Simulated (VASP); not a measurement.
# Adsorption sites of Cl on Mo(110), part 3 of 7

Where does Cl sit on Mo(110), and how strongly does it bind?

VASP 6.6.1, plane waves and PAW; the level of theory is named at each step.

So far. Step 3 (The bulk reference, job self-consistent run, k-mesh …): The run ends at a pressure of -0.94 GPa. Step 4 (Surface relaxation): The run ended after 9 ionic steps, 0.231 eV below its first step, once the forces on the free atoms met EDIFFG = -0.03.

## Step 5: Vacuum level and density of states

Level of this step: PBE; plane waves and PAW (Mo) (VASP).

A static run writes the electrostatic potential without exchange and correlation (LVHAR), which is flat in the vacuum and gives the level to count from. The dipole correction cancels the field that unlike faces would set up across the vacuum.

Contents of INCAR:

```
SYSTEM = Mo
PREC = Normal
ENCUT = 320
EDIFF = 1E-06
NELM = 120
ISMEAR = 1
SIGMA = 0.15
LREAL = Auto
ALGO = Fast
GGA = PE
NBANDS = 48
LASPH = .TRUE.
LORBIT = 11
LWAVE = .FALSE.
LCHARG = .FALSE.
KPAR = 2
NCORE = 2
IDIPOL = 3
LDIPOL = .TRUE.
DIPOL = 0.5 0.5 0.496
LVHAR = .TRUE.
LVACPOTAV = .TRUE.
NEDOS = 1500
```

Contents of POSCAR:

```
Mo
1.0
    6.3018223588      0.0000000000      0.0000000000
    3.1509111794      4.4560613237      0.0000000000
    0.0000000000      0.0000000000     19.4560613237
Mo
12
Selective dynamics
Direct
    0.0000000000      0.0000000000      0.3854839800  F F F
    0.5000000000      0.0000000000      0.3854839800  F F F
    0.0000000000      0.5000000000      0.3854839800  F F F
    0.5000000000      0.5000000000      0.3854839800  F F F
    0.7500000000      0.5000000000      0.4956699145  T T T
    0.2500000000      0.5000000000      0.4956699145  T T T
    0.7500000000      0.0000000000      0.4956699145  T T T
    0.2500000000      0.0000000000      0.4956699145  T T T
    0.0000000000      0.0000000000      0.6058216963  T T T
    0.5000000000      0.0000000000      0.6058216963  T T T
    0.0000000000      0.5000000000      0.6058216963  T T T
    0.5000000000      0.5000000000      0.6058216963  T T T
```

Contents of KPOINTS:

```
Automatic mesh
0
Gamma
5 5 1
0 0 0
```

PAW data sets: Mo (PBE family, release 64).

Run with:

```sh
$ mpirun -np 4 vasp_std
```

What it wrote:

```text
[... set-up lines as in an earlier step ...]
 entering main loop
       N       E                     dE             d eps       ncg     rms          rms(c)
DAV:   1     0.300310019804E+03    0.30031E+03   -0.20636E+04   864   0.801E+02
DAV:   2    -0.889288501668E+02   -0.38924E+03   -0.36965E+03  1208   0.199E+02
DAV:   3    -0.127400554331E+03   -0.38472E+02   -0.36486E+02  1072   0.640E+01
DAV:   4    -0.130964331464E+03   -0.35638E+01   -0.34649E+01  1472   0.165E+01
DAV:   5    -0.131067265346E+03   -0.10293E+00   -0.10115E+00  1384   0.295E+00    0.444E+01
RMM:   6    -0.124214384206E+03    0.68529E+01   -0.27923E+01  1003   0.154E+01    0.187E+01
RMM:   7    -0.124287228918E+03   -0.72845E-01   -0.27119E+01  1032   0.161E+01    0.107E+01
RMM:   8    -0.120954015909E+03    0.33332E+01   -0.82979E+00   938   0.101E+01    0.228E+00
RMM:   9    -0.121556712113E+03   -0.60270E+00   -0.39363E+00  1295   0.448E+00    0.331E+00
RMM:  10    -0.121145606506E+03    0.41111E+00   -0.60995E-01  1162   0.230E+00    0.149E+00
RMM:  11    -0.121113397356E+03    0.32209E-01   -0.44720E-01  1141   0.186E+00    0.871E-01
RMM:  12    -0.121108899959E+03    0.44974E-02   -0.74925E-02  1215   0.903E-01    0.177E-01
RMM:  13    -0.121111698372E+03   -0.27984E-02   -0.33621E-02  1384   0.377E-01    0.117E-01
RMM:  14    -0.121112184095E+03   -0.48572E-03   -0.31664E-03  1162   0.186E-01    0.712E-02
RMM:  15    -0.121112336244E+03   -0.15215E-03   -0.18139E-03  1280   0.919E-02    0.654E-02
RMM:  16    -0.121112399719E+03   -0.63476E-04   -0.92927E-04  1304   0.661E-02    0.353E-02
RMM:  17    -0.121112409789E+03   -0.10070E-04   -0.22845E-04  1189   0.386E-02    0.274E-02
RMM:  18    -0.121112558657E+03   -0.14887E-03   -0.26079E-04  1264   0.353E-02    0.142E-02
RMM:  19    -0.121112689594E+03   -0.13094E-03   -0.90335E-05  1374   0.198E-02    0.106E-02
RMM:  20    -0.121112763210E+03   -0.73616E-04   -0.25598E-05  1168   0.105E-02    0.118E-02
RMM:  21    -0.121112871025E+03   -0.10782E-03   -0.18078E-05  1130   0.109E-02    0.443E-03
RMM:  22    -0.121112925788E+03   -0.54763E-04   -0.98239E-06  1010   0.687E-03    0.281E-03
RMM:  23    -0.121112939481E+03   -0.13693E-04   -0.17757E-06   695   0.345E-03    0.214E-03
RMM:  24    -0.121112941270E+03   -0.17887E-05   -0.74671E-07   657   0.236E-03    0.898E-04
RMM:  25    -0.121112942399E+03   -0.11291E-05   -0.56106E-07   614   0.198E-03    0.228E-04
RMM:  26    -0.121112942594E+03   -0.19563E-06   -0.26914E-07   496   0.148E-03
 -----------------------------------------------------------------------------
|                                                                             |
|           W    W    AA    RRRRR   N    N  II  N    N   GGGG   !!!           |
|           W    W   A  A   R    R  NN   N  II  NN   N  G    G  !!!           |
|           W    W  A    A  R    R  N N  N  II  N N  N  G       !!!           |
|           W WW W  AAAAAA  RRRRR   N  N N  II  N  N N  G  GGG   !            |
|           WW  WW  A    A  R   R   N   NN  II  N   NN  G    G                |
|           W    W  A    A  R    R  N    N  II  N    N   GGGG   !!!           |
|                                                                             |
|     Did not find any points to average over, which means that no vacuum     |
|     field-free region was found. Please increase the size of  your cell     |
|     in the dimension of the dipole correction to obtain accurate            |
|     workfunction values.                                                    |
|                                                                             |
 -----------------------------------------------------------------------------

   1 F= -.12111294E+03 E0= -.12111791E+03  d E =0.149015E-01
```

Wall time 47 s (4 MPI ranks of AMD EPYC 7R43, shared host); peak memory 0.64 GiB; 3.1 min of CPU time.

Parts of OUTCAR (step 5):

```text
   NELECT =      72.0000    total number of electrons

 dipolmoment           0.000000      0.000000     -0.000145 electrons x Angstroem

 E-fermi :  -0.7214

 k-point     1 :       0.0000    0.0000    0.0000
  band No.  band energies     occupation
    ...
     27      -1.7436      2.00000
     28      -1.7436      2.00000
     29      -1.5920      2.00000
     30      -0.9397      2.05918
     31      -0.8596      2.02985
     32      -0.4447     -0.02552
     33      -0.4447     -0.02551
     34      -0.4278     -0.01829
     35       0.1264     -0.00000
     36       0.5910     -0.00000
    ...

  Total      -11.1610658    -13.7144114     -0.8081327      0.0000000      0.0000000      0.0000000
  in kB      -32.7298495    -40.2175409     -2.3698507      0.0000000      0.0000000      0.0000000
  external PRESSURE =     -25.1057470 kB  Pullay stress =       0.0000000 kB

 POSITION                                       TOTAL-FORCE (eV/Angst)
 -----------------------------------------------------------------------------------
      0.00000      0.00000      7.50000        -0.000000      0.000000      0.004788
      3.15091      0.00000      7.50000        -0.000000     -0.000000      0.004788
      1.57546      2.22803      7.50000         0.000000     -0.000000      0.004788
      4.72637      2.22803      7.50000         0.000000      0.000000      0.004788
      6.30182      2.22803      9.64378        -0.000000      0.000000     -0.003779
      3.15091      2.22803      9.64378        -0.000000      0.000000     -0.003779
      4.72637      0.00000      9.64378        -0.000000      0.000000     -0.003779
      1.57546      0.00000      9.64378        -0.000000      0.000000     -0.003779
      0.00000      0.00000     11.78690        -0.000000      0.000000     -0.001009
      3.15091      0.00000     11.78690        -0.000000     -0.000000     -0.001009
      1.57546      2.22803     11.78690         0.000000     -0.000000     -0.001009
      4.72637      2.22803     11.78690         0.000000      0.000000     -0.001009
 -----------------------------------------------------------------------------------
    total drift:                                0.000000      0.000000     -0.015018

  FREE ENERGIE OF THE ION-ELECTRON SYSTEM (eV)
  ---------------------------------------------------
  free  energy   TOTEN  =      -121.1129425944 eV

  energy  without entropy=     -121.1278441216  energy(sigma->0) =     -121.11790977

 vacuum level on the upper side and lower side of the slab         4.053         4.054

[... 6 parts as in an earlier step ...]

[... 11 further parts left out ...]
```

Numbers from this step:

```yaml
electronic_cycles: 26
fermi_energy: -0.7214 eV
dipole_moment: 0, 0, -1.45e-4 e·Å
vacuum_levels: 4.053, 4.054 eV
work_functions_of_the_upper_and_lower_face: 4.774, 4.775 eV
```

Zero at the Fermi level. The planar average of the electrostatic potential by height:

height (Å), planar average of the electrostatic potential (eV) and a bar from the least value:
```
      0.0        4.8 ##############################
      0.5        4.8 ##############################
      1.0        4.8 ##############################
      1.5        4.8 ##############################
      2.0        4.8 ##############################
      2.5        4.8 ##############################
      3.0        4.8 ##############################
      3.5        4.8 ##############################
      4.0        4.8 ##############################
      4.5        4.7 ##############################
      5.0        4.6 ##############################
      5.5        4.2 #############################
      6.0        3.0 ###########################
      6.5       -0.9 ###################
      7.0       -7.3 #######
      7.5      -10.6 #
      8.0       -7.5 #######
      8.5       -3.0 ###############
      9.0       -6.1 #########
      9.5      -10.9 
     10.0       -9.4 ###
     10.5       -3.9 #############
     11.0       -4.4 ############
     11.5       -9.5 ###
     12.0       -9.9 ##
     12.5       -4.6 ############
     13.0        1.2 #######################
     13.5        3.7 ############################
     14.0        4.4 #############################
     14.5        4.7 ##############################
     15.0        4.7 ##############################
     15.5        4.8 ##############################
     16.0        4.8 ##############################
     16.5        4.8 ##############################
     17.0        4.8 ##############################
     17.5        4.8 ##############################
     18.0        4.8 ##############################
     18.5        4.8 ##############################
     19.0        4.8 ##############################
```

Density of states in the PAW spheres, an atom over height of the layer and energy from the Fermi level.

Values in states/eV, 22 rows by 3 columns, each cell a mean:
```
1.21 0.61 1.21
1.00 0.57 1.00
1.21 0.45 1.21
1.07 0.43 1.07
1.24 0.63 1.24
1.23 0.80 1.23
1.03 0.60 1.03
1.06 0.87 1.06
1.63 2.09 1.63
1.00 1.76 1.00
0.80 1.08 0.80
0.95 1.41 0.95
0.77 1.54 0.77
0.56 1.31 0.56
0.12 0.40 0.12
0.07 0.19 0.07
0.03 0.07 0.03
0.04 0.11 0.04
0.00 0.01 0.00
0.00 0.00 0.00
0.00 0.00 0.00
0.00 0.00 0.00
```
Columns: height of the layer (Å) from 7.5 to 11.8; rows upwards: energy from the Fermi level (eV) from -7.9 to 0.5.

The map of layer states is cut here 0.5 eV above the Fermi level, so it leaves out the states above that.

The vacuum level lies 4.77 eV above the Fermi level at the upper face; both faces agree, as the slab has next to no dipole.

The program found no field-free point at its default tolerance, but its printed level agrees with the flat part of the planar average.

On this mesh the fine structure of the density of states is sampling noise, and high empty states may be cut by the number of bands.

## Step 6: Relaxing the atoms

This step: PBE; plane waves and PAW (Cl) (VASP 6.6.1).

System of this step: Cl2. The cell holds 2 atoms: 2 Cl. Cell: a = 11.000 Å, b = 11.500 Å, c = 14.000 Å, α = 90.0°, β = 90.0°, γ = 90.0°. Vacuum lies along a, b and c.

The reference for Cl is the Cl2 molecule, relaxed in a box at the cutoff of the large cell.

Contents of INCAR:

```
SYSTEM = Cl
PREC = Normal
ENCUT = 320
EDIFF = 1E-05
NELM = 120
ISMEAR = 0
SIGMA = 0.01
LREAL = Auto
ALGO = Fast
GGA = PE
NBANDS = 13
LORBIT = 11
LWAVE = .FALSE.
LCHARG = .FALSE.
NCORE = 4
LASPH = .TRUE.
IBRION = 2
NSW = 20
ISIF = 2
EDIFFG = -0.03
POTIM = 0.4
MAXMIX = 40
ISYM = 0
```

Contents of POSCAR:

```
Cl
1.0
   11.0000000000      0.0000000000      0.0000000000
    0.0000000000     11.5000000000      0.0000000000
    0.0000000000      0.0000000000     14.0000000000
Cl
2
Direct
    0.5000000000      0.5000000000      0.4289285700
    0.5000000000      0.5000000000      0.5710714300
```

Contents of KPOINTS:

```
Automatic mesh
0
Gamma
1 1 1
0 0 0
```

Potentials, in the order of the species: Cl (PBE family, release 64).

Run with:

```sh
$ mpirun -np 4 vasp_gam
```

What it wrote:

```text
[banner, memory and clock lines left out]
running    4 mpi-ranks, on    1 nodes
 distrk:  each k-point on    4 cores,    1 groups
 distr:  one band on    4 cores,    1 groups

 POSCAR found type information on POSCAR Cl
 POSCAR found :  1 types and       2 ions
|                                                                             |
|               ----> ADVICE to this user running VASP <----                  |
|                                                                             |
|     You have a (more or less) 'small supercell' and for smaller cells       |
|     it is recommended to use the reciprocal-space projection scheme!        |
|     The real-space optimization is not efficient for small cells and it     |
|     is also less accurate ...                                               |
|     Therefore, set LREAL=.FALSE. in the INCAR file.                         |
|                                                                             |

 LDA part: xc-table for (Slater+PW92), standard interpolation
 POSCAR, INCAR and KPOINTS ok, starting setup
 FFT: planning ... GRIDC
 FFT: planning ... GRID_SOFT
 FFT: planning ... GRID
 WAVECAR not read
 entering main loop
       N       E                     dE             d eps       ncg     rms          rms(c)
DAV:   1     0.132395687512E+03    0.13240E+03   -0.24616E+03    34   0.406E+02
DAV:   2     0.298250929001E+02   -0.10257E+03   -0.10171E+03    52   0.730E+01
DAV:   3    -0.269025896076E+01   -0.32515E+02   -0.32469E+02    44   0.690E+01
DAV:   4    -0.385449421104E+01   -0.11642E+01   -0.11640E+01    36   0.134E+01
DAV:   5    -0.386856759509E+01   -0.14073E-01   -0.14073E-01    44   0.169E+00    0.110E+01
RMM:   6    -0.366477369054E+01    0.20379E+00   -0.12375E-01    26   0.222E+00    0.680E+00
RMM:   7    -0.359134873871E+01    0.73425E-01   -0.32699E-01    26   0.370E+00    0.439E-01
RMM:   8    -0.359098003137E+01    0.36871E-03   -0.35812E-02    26   0.148E+00    0.156E-01
RMM:   9    -0.359152513193E+01   -0.54510E-03   -0.61703E-03    27   0.532E-01    0.102E-01
RMM:  10    -0.359231974525E+01   -0.79461E-03   -0.89649E-04    28   0.186E-01    0.450E-02
RMM:  11    -0.359297818849E+01   -0.65844E-03   -0.15176E-04    26   0.851E-02    0.175E-02
RMM:  12    -0.359365717299E+01   -0.67898E-03   -0.83982E-05    25   0.542E-02    0.833E-03
RMM:  13    -0.359404528949E+01   -0.38812E-03   -0.57423E-05    24   0.356E-02    0.177E-02
RMM:  14    -0.359451536998E+01   -0.47008E-03   -0.88470E-05    24   0.427E-02    0.111E-02
RMM:  15    -0.359452401490E+01   -0.86449E-05   -0.14483E-05    21   0.186E-02
   1 F= -.35945240E+01 E0= -.35945240E+01  d E =-.359452E+01
 curvature:   0.00 expect dE= 0.000E+00 dE for cont linesearch  0.000E+00
 trial: gam= 0.00000 g(F)=  0.380E-03 g(S)=  0.000E+00 ort = 0.000E+00 (trialstep = 0.100E+01)
 search vector abs. value=  0.380E-03
 bond charge predicted
       N       E                     dE             d eps       ncg     rms          rms(c)
DAV:   1    -0.359459287815E+01   -0.77508E-04   -0.32863E-02    26   0.906E-01    0.277E-01
RMM:   2    -0.359455041675E+01    0.42461E-04   -0.16741E-03    26   0.268E-01    0.109E-01
RMM:   3    -0.359450251869E+01    0.47898E-04   -0.43617E-04    26   0.135E-01    0.330E-02
RMM:   4    -0.359469936401E+01   -0.19685E-03   -0.12602E-04    26   0.738E-02    0.171E-02
RMM:   5    -0.359472387071E+01   -0.24507E-04   -0.27170E-05    20   0.319E-02    0.977E-03
RMM:   6    -0.359471726095E+01    0.66098E-05   -0.42031E-06    19   0.131E-02
   2 F= -.35947173E+01 E0= -.35947173E+01  d E =-.193246E-03
 trial-energy change:   -0.000193  1 .order   -0.000084   -0.000380    0.000212
 step:   0.8112(harm=  0.6420)  dis= 0.00220  next Energy=    -3.594737 (dE=-0.213E-03)
 bond charge predicted
       N       E                     dE             d eps       ncg     rms          rms(c)
DAV:   1    -0.359473937599E+01   -0.15505E-04   -0.11655E-03    36   0.171E-01    0.554E-02
RMM:   2    -0.359474342559E+01   -0.40496E-05   -0.30223E-05    20   0.413E-02
   3 F= -.35947434E+01 E0= -.35947434E+01  d E =-.219411E-03
 curvature:  -0.25 expect dE=-0.270E-05 dE for cont linesearch -0.270E-05
 trial: gam= 0.00000 g(F)=  0.108E-04 g(S)=  0.000E+00 ort =-0.642E-04 (trialstep = 0.962E+00)
 search vector abs. value=  0.108E-04
 reached required accuracy - stopping structural energy minimisation
```

It took 7.4 s on 4 MPI ranks; peak memory 0.62 GiB; 26 s of CPU time.

OUTCAR, selected parts (step 6):

```text
   k-points           NKPTS =      1   k-points in BZ     NKDIM =      1   number of bands    NBANDS=     13

   ENCUT  =  320.0 eV  23.52 Ry    4.85 a.u.  16.04 16.77 20.42*2*pi/ulx,y,z

   NELECT =      14.0000    total number of electrons

 E-fermi :  -7.0287

 k-point     1 :       0.0000    0.0000    0.0000
  band No.  band energies     occupation
    ...
      3     -11.7577      2.00000
      4      -9.7476      2.00000
      5      -9.7474      2.00000
      6      -7.0889      2.00000
      7      -7.0887      2.00000
      8      -4.0351      0.00000
      9      -0.3276      0.00000
     10       0.4909      0.00000
     11       0.5912      0.00000
     12       0.8952      0.00000
    ...

  Total       -0.0787118     -0.0623023     -0.1028354      0.0000008      0.0000011     -0.0000012
  in kB       -0.0712085     -0.0563632     -0.0930325      0.0000007      0.0000010     -0.0000011
  external PRESSURE =      -0.0735348 kB  Pullay stress =       0.0000000 kB

 POSITION                                       TOTAL-FORCE (eV/Angst)
 -----------------------------------------------------------------------------------
      5.50000      5.75000      6.00280         0.000008     -0.000007      0.011853
      5.50000      5.75000      7.99720        -0.000008      0.000007     -0.011853
 -----------------------------------------------------------------------------------
    total drift:                               -0.000068      0.000014     -0.000063

  FREE ENERGIE OF THE ION-ELECTRON SYSTEM (eV)
  ---------------------------------------------------
  free  energy   TOTEN  =        -3.5947434256 eV

  energy  without entropy=       -3.5947434256  energy(sigma->0) =       -3.59474343

[... 1 part as in an earlier step ...]

[... 7 further parts left out ...]
```

CONTCAR:

```
Cl
   1.00000000000000
    11.0000000000000000    0.0000000000000000    0.0000000000000000
     0.0000000000000000   11.5000000000000000    0.0000000000000000
     0.0000000000000000    0.0000000000000000   14.0000000000000000
  Cl
     2
Direct
     0.4999999382510437    0.5000000614978274    0.4287715785152396
     0.5000000617489564    0.4999999385021727    0.5712284214847605
```

No atom moved by 0.005 Å in the relaxation.

Numbers from this step:

| Quantity | Value |
| --- | --- |
| electronic cycles | 23 |
| electrons | 14 |
| free energy (TOTEN) | -3.595 eV |
| gap between the highest filled and lowest empty level | 3.054 eV |

The run ended after 3 ionic steps, 0.000 eV below its first step, once the forces on the free atoms met EDIFFG = -0.03.

Energy at zero smearing: -3.59474 eV.

[end of part 3 of 7]

[Lines on the potential files, build, host, timing and source positions are cut from VASP's logs without a mark.]

[Logs are printed without paths, hosts, clocks, repeated set-up lines and the standing remarks that a program may print on its own settings, such as how far it seeks lower states.]

[Hosts, paths, dates, database ids (printed as entryN), source tags and the programs' standing remarks are cut or masked in the printed files.]

[Runs that stopped without an error message from VASP are left out.]

[In band tables of VASP the shares of atoms and orbitals are scaled to a sum of 1 inside the atoms' spheres.]
